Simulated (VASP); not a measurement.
**LaP in VASP 6.6.1, single-point calculation**

INCAR

```
NBANDS = 32
LREAL = .FALSE.
ISMEAR = -1
LWAVE = .FALSE.
PREC = Accurate
SIGMA = 0.02
GGA = PE
BMIX = 2
NSW = 0
LASPH = .TRUE.
ENCUT = 520
NELM = 120
IBRION = -1
ISIF = 2
LCHARG = .FALSE.
EDIFF = 1E-7
```

KPOINTS

```
KPOINTS created by Atomic Simulation Environment
0
Gamma
6 6 6
0 0 0
```

POSCAR

```
La P
 1.0000000000000000
     0.0000000000000000    3.3164089844000002    3.4490653438000001
     3.3164089844000002    0.0000000000000000    3.4490653438000001
     3.3164089844000002    3.3164089844000002    0.0000000000000000
 La  P
   1   1
Cartesian
  0.0000000000000000  0.0000000000000000  0.0000000000000000
  1.6582044921999999  1.6582044921999999  1.7245326718999998
```

The recommended PBE PAW datasets give the neutral cell 16 valence electrons.

Command

```
mpirun -np 1 vasp_std
```

OSZICAR

```
N       E                     dE             d eps       ncg     rms          rms(c)
DAV:   1     0.111895724846E+03    0.11190E+03   -0.50798E+03  2392   0.571E+02
DAV:   2    -0.839412385050E+00   -0.11274E+03   -0.93678E+02  2192   0.133E+02
DAV:   3    -0.126913347402E+02   -0.11852E+02   -0.11403E+02  2344   0.435E+01
DAV:   4    -0.134180725832E+02   -0.72674E+00   -0.71912E+00  2968   0.934E+00
DAV:   5    -0.134253719978E+02   -0.72994E-02   -0.72957E-02  2808   0.834E-01    0.457E+00
DAV:   6    -0.127603947748E+02    0.66498E+00   -0.11174E-01  3008   0.188E+00    0.293E+00
DAV:   7    -0.124926423305E+02    0.26775E+00   -0.34886E-01  2592   0.232E+00    0.119E+00
DAV:   8    -0.125039028814E+02   -0.11261E-01   -0.46049E-02  2824   0.137E+00    0.460E-01
DAV:   9    -0.125006068064E+02    0.32961E-02   -0.64138E-03  3136   0.564E-01    0.363E-01
DAV:  10    -0.125046933017E+02   -0.40865E-02   -0.27433E-03  2592   0.199E-01    0.994E-02
DAV:  11    -0.125057970174E+02   -0.11037E-02   -0.12285E-03  2192   0.108E-01    0.765E-02
DAV:  12    -0.125060032058E+02   -0.20619E-03   -0.21435E-04  2640   0.611E-02    0.308E-02
DAV:  13    -0.125060513352E+02   -0.48129E-04   -0.26825E-05  2616   0.224E-02    0.241E-02
DAV:  14    -0.125060710564E+02   -0.19721E-04   -0.19436E-05  2216   0.137E-02    0.602E-03
DAV:  15    -0.125060734350E+02   -0.23786E-05   -0.11445E-06  2392   0.439E-03    0.280E-03
DAV:  16    -0.125060746407E+02   -0.12057E-05   -0.13532E-06  2472   0.409E-03    0.172E-03
DAV:  17    -0.125060744367E+02    0.20402E-06   -0.15408E-07  2752   0.176E-03    0.423E-04
DAV:  18    -0.125060744835E+02   -0.46817E-07   -0.44489E-09  1520   0.447E-04
   1 F= -.12506074E+02 E0= -.12506074E+02  d E =-.434654E-13
```

From OUTCAR

```
k-points           NKPTS =     30   k-points in BZ     NKDIM =     30   number of bands    NBANDS=     32

   NELECT =      16.0000    total number of electrons

   dimension x,y,z NGX =    36 NGY =   36 NGZ =   36
   dimension x,y,z NGXF=    72 NGYF=   72 NGZF=   72

  energy-cutoff  :      520.00
  volume of cell :       75.87
      direct lattice vectors                 reciprocal lattice vectors
     0.000000000  3.316408984  3.449065344    -0.150765482  0.150765482  0.144966810
     3.316408984  0.000000000  3.449065344     0.150765482 -0.150765482  0.144966810
     3.316408984  3.316408984  0.000000000     0.150765482  0.150765482 -0.144966810

 k-points in reciprocal lattice and weights: KPOINTS created by Atomic Simulation Env
   0.00000000  0.00000000  0.00000000       0.005
   0.16666667  0.00000000  0.00000000       0.037
   0.33333333  0.00000000  0.00000000       0.037
   0.50000000 -0.00000000  0.00000000       0.019
   0.16666667  0.16666667  0.00000000       0.009
   0.33333333  0.16666667  0.00000000       0.037
   0.50000000  0.16666667  0.00000000       0.037
  -0.33333333  0.16666667  0.00000000       0.037
   ...

 E-fermi :   4.0258

 k-point     1 :       0.0000    0.0000    0.0000
  band No.  band energies     occupation
      1     -28.5367      2.00000
      2     -12.1864      2.00000
      3     -12.1864      2.00000
      4     -12.1811      2.00000
      5      -4.8481      2.00000
      6       2.2835      2.00000
      7       2.3369      2.00000
      8       2.3369      2.00000
      9       5.1755      0.00000
     10       6.1546      0.00000
     11       6.1818      0.00000
     12       6.1818      0.00000
     13       6.3273      0.00000
     14       6.3276      0.00000
     15       6.3342      0.00000
     16       6.3342      0.00000
     17       6.6136      0.00000
     18       7.1503      0.00000
     19       9.8700      0.00000
     20      10.1385      0.00000
     21      10.1385      0.00000
     22      12.5801      0.00000
     23      12.8491      0.00000
     24      12.8491      0.00000
     25      13.9898      0.00000
     26      16.4932      0.00000
     27      16.4932      0.00000
     28      16.6546      0.00000
     29      16.9837      0.00000
     30      17.1013      0.00000
     31      19.8670      0.00000
     32      23.5719      0.00000

 ...

  Total       -0.8563038     -0.8563038     -1.0453923      0.0000000      0.0000000      0.0000000
  in kB      -18.0830164    -18.0830164    -22.0760963      0.0000000      0.0000000      0.0000000
  external PRESSURE =     -19.4140430 kB  Pullay stress =       0.0000000 kB

 POSITION                                       TOTAL-FORCE (eV/Angst)
 -----------------------------------------------------------------------------------
      0.00000      0.00000      0.00000        -0.000000     -0.000000      0.000000
      1.65820      1.65820      1.72453         0.000000      0.000000     -0.000000
 -----------------------------------------------------------------------------------
    total drift:                                0.000000      0.000000     -0.000000

  FREE ENERGIE OF THE ION-ELECTRON SYSTEM (eV)
  ---------------------------------------------------
  free  energy   TOTEN  =       -12.5060744835 eV

  energy  without entropy=      -12.5060744835  energy(sigma->0) =      -12.50607448
```

It converged. Results: gap between bands v and c on the k mesh 1.48 eV; least direct gap on the k mesh 1.48 eV; pressure -1.9 GPa. Band v is the last that the valence electrons fill when counted band by band, and c is the next.

On sound settings PBE gives a gap of 1.48 eV on its mesh and a pressure of -1.9 GPa for the intended cell.

The run took about 81 s on one core of a shared host (Intel Xeon Platinum 8488C) and held 0.24 GiB at most.
